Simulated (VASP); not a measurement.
A convergence study with VASP on CdSe (space group no. 186 when undisturbed): a few settings are varied, all else stays as given below, so the limit is that of these other settings. One atom is moved off its site, so that forces are finite.

```yaml
crystal:
  lattice:
    - [2.14355, -3.71274, 0.00000]
    - [2.14355, 3.71274, 0.00000]
    - [0.00000, 0.00000, 6.98897]
  atoms:
    - { symbol: Cd, position: [0.66667, 0.33333, 0.50715] }
    - { symbol: Cd, position: [0.33333, 0.66667, 0.00000] }
    - { symbol: Se, position: [0.66667, 0.33333, 0.87600] }
    - { symbol: Se, position: [0.33333, 0.66667, 0.37600] }
```

The numbers are results of PBEsol GGA, VASP's PBE PAW potentials (set 64) (plane waves; VASP), not measurements. The last row used: 300 eV cut-off, 7×7×4 Γ-centred mesh, Fermi-Dirac smearing of 0.020 eV, potentials Cd Se.

```
setting       E (eV/atom)  pressure (GPa)  irreducible k-points
------------  -----------  --------------  --------------------
SIGMA = 1.0       -2.9061            3.96                    28
SIGMA = 0.5       -3.0563            1.41                    28
SIGMA = 0.2       -3.0828            0.98                    28
SIGMA = 0.1       -3.0831            0.96                    28
SIGMA = 0.02      -3.0832            0.96                    28
```

E is the energy extrapolated to zero smearing, not the free energy. VASP warned of too few bands at SIGMA = 1.0, so that row is not a pure effect of smearing.

Left out are rungs that failed or repeat a setting and relaxations that didn't move; long series are thinned to 24 rows.

The structure is a typed CdSe crystal (space group no. 186). The cell was not relaxed at this level, it is distorted from the ideal structure.
